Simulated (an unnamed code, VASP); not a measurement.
# Cross-check of SiTe2 between VASP and the unnamed code, part 2 of 2

One calculation is typed for both programs; each brings its own data sets. How far apart do they land? The cell is taken from a series of runs on this material, whose earlier steps may have relaxed, scaled, displaced or heated it; both programs get it as it stands.

VASP 6.6.1 and the unnamed code.

So far: The structure; the unnamed code: zone-centre phonons, PBE.

**3. VASP: zone-centre phonons, PBE**

Level of this step: PBE; plane waves and PAW (Si, Te) (VASP).

The same cell, functional, mesh and smearing now go to VASP, with its own data sets.

Lines of VASP's logs that name or quote its potential files are left out.

File INCAR:

```
SYSTEM = SiTe2
PREC = Accurate
ENCUT = 500
EDIFF = 1E-08
NELM = 120
ISMEAR = 1
SIGMA = 0.2
LREAL = .FALSE.
ALGO = Normal
GGA = PE
NBANDS = 14
LORBIT = 11
LWAVE = .FALSE.
LCHARG = .FALSE.
ISIF = 2
IBRION = 8
LASPH = .TRUE.
GGA_COMPAT = .FALSE.
NELMDL = -8
KPAR = 2
```

File POSCAR:

```
SiTe2
1.0
    3.4707000028      0.0000000000      0.0000000000
   -1.7353500014      3.0986746096      0.0000000000
    0.0000000000      0.0000000000     31.0000000000
Si Te
1 2
Direct
    0.3378589118      0.6757178234      0.3225806452
    0.6644038775      0.3288077548      0.3846168955
    0.6644038775      0.3288077548      0.2605443949
```

File KPOINTS:

```
Automatic mesh
0
Gamma
15 15 1
0 0 0
```

Potentials, in the order of the species: Si and Te (PBE family, release 64).

Started as:

```sh
> mpirun -np 2 vasp_std
```

Numbers of over 12 decimals in the logs are rounded to 6 here.

What it wrote:

```text
[banner, memory and clock lines left out]
running    2 mpi-ranks, on    1 nodes
 distrk:  each k-point on    1 cores,    2 groups
 distr:  one band on    1 cores,    1 groups

 POSCAR found type information on POSCAR SiTe
 POSCAR found :  2 types and       3 ions
 LDA part: xc-table for (Slater+PW92), standard interpolation
 POSCAR, INCAR and KPOINTS ok, starting setup
 FFT: planning ... GRIDC
 FFT: planning ... GRID_SOFT
 FFT: planning ... GRID
 WAVECAR not read
 entering main loop
       N       E                     dE             d eps       ncg     rms          rms(c)
DAV:   1     0.102609921301E+03    0.10261E+03   -0.43077E+03  1792   0.738E+02
DAV:   2    -0.140698358258E+01   -0.10402E+03   -0.94908E+02  2960   0.124E+02
DAV:   3    -0.106589534907E+02   -0.92520E+01   -0.91275E+01  2374   0.465E+01
DAV:   4    -0.109126345452E+02   -0.25368E+00   -0.25293E+00  2480   0.954E+00
DAV:   5    -0.109210939704E+02   -0.84594E-02   -0.84587E-02  2780   0.184E+00
DAV:   6    -0.109212782536E+02   -0.18428E-03   -0.18428E-03  2674   0.190E-01
DAV:   7    -0.109212820437E+02   -0.37901E-05   -0.37901E-05  2872   0.300E-02
DAV:   8    -0.109212821125E+02   -0.68843E-07   -0.68827E-07  2670   0.312E-03    0.907E+00
DAV:   9    -0.108247155953E+02    0.96567E-01   -0.12906E-01  2260   0.268E+00    0.499E+00
DAV:  10    -0.108132924810E+02    0.11423E-01   -0.45800E-02  2498   0.120E+00    0.796E-01
DAV:  11    -0.108126557337E+02    0.63675E-03   -0.30192E-03  2476   0.346E-01    0.281E-01
DAV:  12    -0.108120256666E+02    0.63007E-03   -0.71855E-04  2382   0.150E-01    0.106E-01
DAV:  13    -0.108119805520E+02    0.45115E-04   -0.55692E-05  2570   0.514E-02    0.211E-02
DAV:  14    -0.108119503916E+02    0.30160E-04   -0.99537E-05  2368   0.429E-02    0.285E-02
[...]
DAV:  21    -0.108123159268E+02   -0.78907E-05   -0.27117E-07  2238   0.140E-03    0.317E-04
DAV:  22    -0.108123167595E+02   -0.83273E-06   -0.44093E-09  2092   0.287E-04    0.341E-04
DAV:  23    -0.108123200528E+02   -0.32933E-05   -0.89850E-08  2044   0.741E-04    0.394E-04
DAV:  24    -0.108123205955E+02   -0.54273E-06   -0.32861E-09  1744   0.177E-04    0.261E-04
DAV:  25    -0.108123210217E+02   -0.42622E-06   -0.35485E-09  1560   0.184E-04    0.121E-04
DAV:  26    -0.108123210637E+02   -0.41940E-07    0.34377E-10  1822   0.534E-05    0.827E-05
DAV:  27    -0.108123211198E+02   -0.56165E-07    0.31928E-10  1384   0.479E-05    0.460E-05
DAV:  28    -0.108123211270E+02   -0.71963E-08    0.51939E-10  1636   0.187E-05
   1 F= -.10812321E+02 E0= -.10812135E+02  d E =-.558032E-03
 Linear response reoptimize wavefunctions to high precision
DAV:   1    -0.108123211303E+02   -0.32458E-08    0.53586E-10  1360   0.112E-05
DAV:   2    -0.108123211303E+02   -0.15461E-10    0.53970E-10  1772   0.444E-06
 Linear response DOF=           6
 Linear response progress:
  Degree of freedom:   1/  6
       N       E                     dE             d eps       ncg     rms          rms(c)
RMM:   1    -0.155039541695E-01   -0.15504E-01    0.34318E-03  7214   0.704E-01
RMM:   2    -0.141292483718E-01    0.13747E-02   -0.87670E-04  4996   0.165E-01    0.601E-02
RMM:   3    -0.141219919192E-01    0.72565E-05   -0.37968E-05  5051   0.384E-02    0.343E-02
RMM:   4    -0.141355044982E-01   -0.13513E-04   -0.14633E-05  5167   0.235E-02    0.418E-03
RMM:   5    -0.141283370792E-01    0.71674E-05   -0.78957E-07  5444   0.603E-03    0.161E-03
RMM:   6    -0.141233952799E-01    0.49418E-05   -0.67159E-08  5521   0.146E-03    0.521E-04
RMM:   7    -0.141235999795E-01   -0.20470E-06   -0.47246E-09  5498   0.503E-04    0.118E-04
RMM:   8    -0.141241739686E-01   -0.57399E-06    0.66192E-09  5689   0.168E-04    0.292E-05
RMM:   9    -0.141240657788E-01    0.10819E-06    0.42341E-09  5694   0.557E-05    0.109E-05
RMM:  10    -0.141240371570E-01    0.28622E-07    0.94859E-10  5845   0.164E-05    0.235E-06
RMM:  11    -0.141240406586E-01   -0.35016E-08   -0.51632E-10  5535   0.760E-06    0.379E-07
 first order change of Fermi-energy  -0.83524E-04
 force on displaced ion       1 direction 1 :  -2.080   0.002   0.000
 Linear response progress:
  Degree of freedom:   2/  6
       N       E                     dE             d eps       ncg     rms          rms(c)
RMM:   1    -0.161482907506E-01   -0.16148E-01    0.45328E-03  4124   0.725E-01
RMM:   2    -0.145536650847E-01    0.15946E-02   -0.99135E-04  2876   0.174E-01    0.644E-02
RMM:   3    -0.145398477897E-01    0.13817E-04   -0.39378E-05  2880   0.395E-02    0.368E-02
RMM:   4    -0.145455374370E-01   -0.56896E-05   -0.12033E-05  2968   0.222E-02    0.431E-03
RMM:   5    -0.145429413465E-01    0.25961E-05   -0.68577E-07  3153   0.554E-03    0.170E-03
RMM:   6    -0.145391987177E-01    0.37426E-05   -0.68706E-08  3092   0.144E-03    0.428E-04
RMM:   7    -0.145394971212E-01   -0.29840E-06   -0.65307E-09  3160   0.478E-04    0.121E-04
RMM:   8    -0.145400201852E-01   -0.52306E-06   -0.27138E-09  3132   0.178E-04    0.348E-05
RMM:   9    -0.145399602212E-01    0.59964E-07   -0.18104E-10  3223   0.585E-05    0.145E-05
RMM:  10    -0.145398866759E-01    0.73545E-07    0.66929E-10  3263   0.278E-05    0.587E-06
RMM:  11    -0.145398961923E-01   -0.95164E-08   -0.43691E-09  3305   0.161E-05    0.394E-06
 first order change of Fermi-energy  -0.12440E+00
 force on displaced ion       1 direction 2 :  -0.000  -2.635   0.000
 Linear response progress:
  Degree of freedom:   3/  6
       N       E                     dE             d eps       ncg     rms          rms(c)
RMM:   1    -0.356252631874E-01   -0.35625E-01    0.51726E-02  4564   0.954E-01
RMM:   2    -0.329557366518E-01    0.26695E-02   -0.23108E-03  2921   0.288E-01    0.165E-01
RMM:   3    -0.330046330040E-01   -0.48896E-04   -0.17822E-04  2933   0.765E-02    0.778E-02
RMM:   4    -0.330586796277E-01   -0.54047E-04   -0.26775E-05  3155   0.292E-02    0.243E-02
RMM:   5    -0.330493177958E-01    0.93618E-05   -0.17219E-05  3071   0.135E-02    0.108E-02
RMM:   6    -0.330568414670E-01   -0.75237E-05   -0.84402E-07  3113   0.711E-03    0.448E-03
RMM:   7    -0.330536354697E-01    0.32060E-05   -0.13999E-07  3210   0.213E-03    0.589E-04
RMM:   8    -0.330555239419E-01   -0.18885E-05   -0.74635E-08  3255   0.989E-04    0.275E-04
RMM:   9    -0.330559064305E-01   -0.38249E-06   -0.41392E-08  3290   0.443E-04    0.158E-04
RMM:  10    -0.330554400942E-01    0.46634E-06   -0.10742E-07  3154   0.429E-04    0.764E-05
RMM:  11    -0.330554952925E-01   -0.55198E-07   -0.17471E-07  3371   0.348E-04    0.520E-05
RMM:  12    -0.330554631907E-01    0.32102E-07   -0.26137E-07  3376   0.270E-04    0.301E-05
RMM:  13    -0.330553909486E-01    0.72242E-07   -0.12709E-07  3518   0.128E-04    0.205E-05
RMM:  14    -0.330554147268E-01   -0.23778E-07   -0.66261E-08  3493   0.133E-04    0.101E-05
RMM:  15    -0.330554313752E-01   -0.16648E-07   -0.53155E-08  3468   0.286E-05    0.716E-06
RMM:  16    -0.330554334310E-01   -0.20558E-08   -0.50926E-09  3502   0.427E-05    0.305E-06
 first order change of Fermi-energy  -0.22243E-04
 force on displaced ion       1 direction 3 :   0.000   0.001  -2.828
 Linear response progress:
  Degree of freedom:   4/  6
       N       E                     dE             d eps       ncg     rms          rms(c)
RMM:   1    -0.364375685350E-01   -0.36438E-01    0.22311E-02  7431   0.946E-01
RMM:   2    -0.358926308104E-01    0.54494E-03   -0.14740E-03  5137   0.244E-01    0.414E-02
RMM:   3    -0.358900798842E-01    0.25509E-05   -0.80027E-05  5142   0.544E-02    0.314E-02
RMM:   4    -0.358754329056E-01    0.14647E-04   -0.67337E-06  5442   0.168E-02    0.193E-02
RMM:   5    -0.358607641421E-01    0.14669E-04   -0.27824E-06  5261   0.112E-02    0.175E-03
RMM:   6    -0.358563174420E-01    0.44467E-05   -0.13707E-07  5707   0.267E-03    0.896E-04
RMM:   7    -0.358542680089E-01    0.20494E-05    0.12062E-07  5534   0.733E-04    0.556E-04
RMM:   8    -0.358527690813E-01    0.14989E-05   -0.58887E-08  5519   0.386E-04    0.161E-04
RMM:   9    -0.358529557643E-01   -0.18668E-06   -0.11108E-07  5824   0.114E-04    0.607E-05
RMM:  10    -0.358530717500E-01   -0.11599E-06    0.27396E-08  5868   0.409E-05    0.169E-05
RMM:  11    -0.358530858980E-01   -0.14148E-07    0.33468E-08  5859   0.142E-05    0.180E-06
RMM:  12    -0.358530898593E-01   -0.39613E-08    0.48861E-10  5728   0.475E-06    0.530E-07
 first order change of Fermi-energy  -0.10990E-03
 force on displaced ion       2 direction 1 :  -1.365  -0.008   0.002
 Linear response progress:
  Degree of freedom:   5/  6
       N       E                     dE             d eps       ncg     rms          rms(c)
RMM:   1    -0.375139085341E-01   -0.37514E-01    0.25655E-02  4246   0.967E-01
RMM:   2    -0.369908728615E-01    0.52304E-03   -0.16040E-03  2925   0.250E-01    0.437E-02
RMM:   3    -0.369925774733E-01   -0.17046E-05   -0.87189E-05  2897   0.566E-02    0.338E-02
RMM:   4    -0.369835037341E-01    0.90737E-05   -0.79461E-06  3095   0.178E-02    0.203E-02
RMM:   5    -0.369802328384E-01    0.32709E-05   -0.22625E-06  2993   0.112E-02    0.222E-03
RMM:   6    -0.369783024755E-01    0.19304E-05   -0.23726E-07  3181   0.284E-03    0.147E-03
RMM:   7    -0.369768559346E-01    0.14465E-05    0.45171E-08  3124   0.966E-04    0.692E-04
RMM:   8    -0.369754789168E-01    0.13770E-05    0.12672E-08  3185   0.460E-04    0.991E-05
RMM:   9    -0.369756607666E-01   -0.18185E-06   -0.44479E-09  3287   0.115E-04    0.566E-05
RMM:  10    -0.369757722399E-01   -0.11147E-06   -0.13243E-08  3200   0.478E-05    0.112E-05
RMM:  11    -0.369757810942E-01   -0.88544E-08    0.19343E-08  3293   0.180E-05    0.429E-06
 first order change of Fermi-energy   0.62296E-01
 force on displaced ion       2 direction 2 :   0.000  -1.536   0.123
 Linear response progress:
  Degree of freedom:   6/  6
       N       E                     dE             d eps       ncg     rms          rms(c)
RMM:   1    -0.858909018752E-01   -0.85891E-01    0.58050E-02  4209   0.109E+00
RMM:   2    -0.848166044070E-01    0.10743E-02   -0.27691E-03  2915   0.314E-01    0.900E-02
RMM:   3    -0.848060116993E-01    0.10593E-04   -0.22427E-04  3010   0.848E-02    0.649E-02
RMM:   4    -0.847918994895E-01    0.14112E-04   -0.49573E-05  3127   0.339E-02    0.318E-02
RMM:   5    -0.847741156765E-01    0.17784E-04   -0.17833E-05  3166   0.190E-02    0.121E-02
RMM:   6    -0.847701611018E-01    0.39546E-05   -0.30369E-06  3059   0.708E-03    0.868E-03
RMM:   7    -0.847733112752E-01   -0.31502E-05   -0.43234E-07  3165   0.338E-03    0.107E-03
RMM:   8    -0.847738566538E-01   -0.54538E-06   -0.36608E-08  3171   0.950E-04    0.598E-04
RMM:   9    -0.847754352678E-01   -0.15786E-05   -0.47305E-08  3309   0.678E-04    0.359E-04
RMM:  10    -0.847759568107E-01   -0.52154E-06   -0.81395E-09  3355   0.255E-04    0.183E-04
RMM:  11    -0.847780904407E-01   -0.21336E-05   -0.63928E-08  3249   0.649E-04    0.176E-04
RMM:  12    -0.847782081508E-01   -0.11771E-06   -0.20516E-08  3425   0.137E-04    0.123E-04
RMM:  13    -0.847786329404E-01   -0.42479E-06   -0.27748E-08  3364   0.212E-04    0.389E-05
RMM:  14    -0.847787801482E-01   -0.14721E-06   -0.22068E-08  3557   0.135E-04    0.325E-05
RMM:  15    -0.847787558824E-01    0.24266E-07    0.35908E-09  3485   0.122E-04    0.246E-05
RMM:  16    -0.847787851622E-01   -0.29280E-07    0.12001E-09  3516   0.322E-05    0.129E-05
RMM:  17    -0.847788229332E-01   -0.37771E-07   -0.18815E-08  3486   0.397E-05    0.534E-06
RMM:  18    -0.847788319522E-01   -0.90190E-08   -0.15449E-08  3229   0.108E-05    0.309E-06
 first order change of Fermi-energy   0.69854E+00
 force on displaced ion       2 direction 3 :  -0.000   0.120  -3.758
 Linear response finished
```

From OUTCAR (step 3):

```text
ion  position               nearest neighbor table
   1  0.338  0.676  0.323-   3 2.79   2 2.79   3 2.80   3 2.80   2 2.80   2 2.80
   2  0.664  0.329  0.385-   1 2.79   1 2.80   1 2.80
   3  0.664  0.329  0.261-   1 2.79   1 2.80   1 2.80

  LATTYP: Found a base centered orthorhombic cell.
 ALAT       =     3.4707000028
 B/A-ratio  =     1.7856193892
 C/A-ratio  =     8.9319157447

 Subroutine GETGRP returns: Found  4 space group operations
 (whereof  2 operations were pure point group operations)

The static configuration has the point symmetry C_1h.
 The point group associated with its full space group is C_2v.

 Found     64 irreducible k-points:

   k-points           NKPTS =     64   k-points in BZ     NKDIM =     64   number of bands    NBANDS=     14

   dimension x,y,z NGX =    28 NGY =   28 NGZ =  240
   dimension x,y,z NGXF=    56 NGYF=   56 NGZF=  480

   ENCUT  =  500.0 eV  36.75 Ry    6.06 a.u.   6.33  6.48 56.52*2*pi/ulx,y,z

   NELECT =      16.0000    total number of electrons

 k-points in reciprocal lattice and weights: Automatic mesh
   0.00000000  0.00000000  0.00000000       0.004
   0.06666667  0.00000000  0.00000000       0.018
   0.13333333  0.00000000  0.00000000       0.018
   0.20000000 -0.00000000  0.00000000       0.018
   0.26666667  0.00000000  0.00000000       0.018
   0.33333333  0.00000000  0.00000000       0.018
   0.40000000  0.00000000  0.00000000       0.018
   0.46666667  0.00000000  0.00000000       0.018
   0.00000000  0.06666667  0.00000000       0.009
[...]
0.00000000  0.46666667  0.00000000       0.009
   0.06666667  0.46666667  0.00000000       0.009

 average (electrostatic) potential at core
       1 -91.8536       2 -96.5126       3 -96.5126

  Total        0.7962048      0.8138282      0.0202152      0.0000000      0.0000000      0.0000000
  in kB        3.8263140      3.9110068      0.0971480      0.0000000      0.0000000      0.0000000
  external PRESSURE =       2.6114896 kB  Pullay stress =       0.0000000 kB

  energy-cutoff  :      500.00
  volume of cell :      333.39
      direct lattice vectors                 reciprocal lattice vectors
     3.470700003  0.000000000  0.000000000     0.288126314  0.161359311  0.000000000
    -1.735350001  3.098674610  0.000000000     0.000000000  0.322718622  0.000000000
     0.000000000  0.000000000 31.000000000     0.000000000  0.000000000  0.032258065

 POSITION                                       TOTAL-FORCE (eV/Angst)
 -----------------------------------------------------------------------------------
      0.00000      2.09383     10.00000        -0.000000     -0.000056      0.000000
      1.73535      1.01887     11.92312         0.000000      0.000028      0.006553
      1.73535      1.01887      8.07688         0.000000      0.000028     -0.006553
 -----------------------------------------------------------------------------------
    total drift:                               -0.000000      0.000074      0.000002

 Eigenvectors and eigenvalues of the dynamical matrix
 ----------------------------------------------------

   1 f  =    5.227199 THz    32.843461 2PiTHz  174.360598 cm-1    21.617949 meV
             X         Y         Z           dx          dy          dz
      0.000000  2.093830 10.000000    -0.000000    0.000000    0.949029
      1.735350  1.018868 11.923124     0.000000   -0.009523   -0.222669
      1.735350  1.018868  8.076876     0.000000    0.009523   -0.222669

   2 f  =    5.067277 THz    31.838642 2PiTHz  169.026173 cm-1    20.956565 meV
             X         Y         Z           dx          dy          dz
      0.000000  2.093830 10.000000     0.000000   -0.941456    0.000000
      1.735350  1.018868 11.923124    -0.000000    0.220770   -0.089950
      1.735350  1.018868  8.076876    -0.000000    0.220770    0.089950

   3 f  =    4.482283 THz    28.163015 2PiTHz  149.512869 cm-1    18.537225 meV
             X         Y         Z           dx          dy          dz
      0.000000  2.093830 10.000000     0.949090    0.000000    0.000000
      1.735350  1.018868 11.923124    -0.222743   -0.000000    0.000000
      1.735350  1.018868  8.076876    -0.222743   -0.000000    0.000000

   4 f  =    3.384885 THz    21.267862 2PiTHz  112.907620 cm-1    13.998754 meV
             X         Y         Z           dx          dy          dz
      0.000000  2.093830 10.000000    -0.000000   -0.120846    0.000000
      1.735350  1.018868 11.923124     0.000000    0.028092    0.701362
      1.735350  1.018868  8.076876    -0.000000    0.028092   -0.701362

   5 f  =    1.832995 THz    11.517045 2PiTHz   61.142122 cm-1     7.580654 meV
             X         Y         Z           dx          dy          dz
      0.000000  2.093830 10.000000     0.000000   -0.000000    0.012885
      1.735350  1.018868 11.923124    -0.000000    0.707043   -0.002781
      1.735350  1.018868  8.076876     0.000000   -0.707043   -0.002781

   6 f  =    1.798232 THz    11.298624 2PiTHz   59.982557 cm-1     7.436886 meV
             X         Y         Z           dx          dy          dz
      0.000000  2.093830 10.000000     0.000000   -0.000000   -0.000000
      1.735350  1.018868 11.923124    -0.707107   -0.000000   -0.000000
      1.735350  1.018868  8.076876     0.707107    0.000000   -0.000000

   7 f/i=    0.000663 THz     0.004163 2PiTHz    0.022101 cm-1     0.002740 meV
             X         Y         Z           dx          dy          dz
      0.000000  2.093830 10.000000     0.315006   -0.000000   -0.000000
      1.735350  1.018868 11.923124     0.671108   -0.000000   -0.000000
      1.735350  1.018868  8.076876     0.671108   -0.000000   -0.000000

   8 f/i=    0.000695 THz     0.004364 2PiTHz    0.023169 cm-1     0.002873 meV
             X         Y         Z           dx          dy          dz
      0.000000  2.093830 10.000000    -0.000000    0.000000   -0.314927
      1.735350  1.018868 11.923124    -0.000000    0.000230   -0.671126
      1.735350  1.018868  8.076876    -0.000000   -0.000230   -0.671126

   9 f/i=    0.001259 THz     0.007912 2PiTHz    0.042002 cm-1     0.005208 meV
             X         Y         Z           dx          dy          dz
      0.000000  2.093830 10.000000     0.000000    0.314733    0.000000
      1.735350  1.018868 11.923124     0.000000    0.671172    0.000231
      1.735350  1.018868  8.076876     0.000000    0.671172   -0.000231

 ELASTIC MODULI CONTR FROM IONIC RELAXATION (kBar)
 Direction    XX          YY          ZZ          XY          YZ          ZX
 --------------------------------------------------------------------------------
 XX         -30.3688    -10.0948    -65.5969     -0.0000      0.0000     -0.0000
 YY         -10.0948    -65.8868    -90.3737      0.0000     -0.0000     -0.0000
 ZZ         -65.5969    -90.3737   -216.8795     -0.0000     -0.0000     -0.0000
 XY          -0.0000      0.0000     -0.0000    -22.7252      0.0000      0.0000
 YZ           0.0000     -0.0000     -0.0000      0.0000     -8.0648     -0.0000
 ZX          -0.0000     -0.0000     -0.0000      0.0000     -0.0000    -84.4912
 --------------------------------------------------------------------------------
```

**4. Side by side**

Known differences besides the potentials themselves: the unnamed code cuts the interaction across the vacuum, VASP repeats the sheet without a dipole correction; the data sets hold 36 valence electrons in the unnamed code (on its PAW soft_1 files) and 16 in VASP; the cutoff is 420 eV in the unnamed code and 500 eV in VASP. Total energies have different zeros and are not compared.

The two programs side by side:

```
             quantity  unnamed  VASP  difference
optical mode 1 (cm⁻¹)    59.8   60.0     -0.30 %
optical mode 2 (cm⁻¹)    60.9   61.1     -0.43 %
optical mode 3 (cm⁻¹)   112.8  112.9     -0.10 %
optical mode 4 (cm⁻¹)   148.4  149.5     -0.76 %
optical mode 5 (cm⁻¹)   168.1  169.0     -0.54 %
optical mode 6 (cm⁻¹)   172.9  174.4     -0.84 %
```

Modes are paired by rising frequency, not by their patterns, so a pair may set unlike modes beside each other; they are those without the splitting of longitudinal modes. Where the cell holds vacuum, a pressure given here is an average over it and none of the material.

**5. Outcome**

```
r.m.s. difference of the optical zone-centre modes, each program's sorted by frequency (zone-centre phonons, PBE) : 0.85 cm⁻¹
difference in optical mode 6 (zone-centre phonons, PBE)                                                           : -0.8 %
```

The r.m.s. difference of the optical zone-centre modes, each program's sorted by frequency is 0.85 cm⁻¹ (zone-centre phonons, PBE). The data sets hold unlike numbers of valence electrons (36 in the unnamed code and 16 in VASP), so part of the differences may come from the potentials. Among the rows given in per cent, the largest difference of the zone-centre phonons, PBE pair is in optical mode 6, -0.8 %. Such differences can come from data sets, numerical settings and the points named under the comparisons, not from the functional's error against experiment.

[Lines on the potential files, build, host, timing and source positions are cut from VASP's logs without a mark.]

[Logs are printed without paths, hosts, clocks, repeated set-up lines and the standing remarks that a program may print on its own settings, such as how far it seeks lower states.]

[Hosts, paths, dates, database ids (printed as entryN), source tags and the programs' standing remarks are cut or masked in the printed files.]

[VASP runs that did not converge can be left out without a line of their own.]
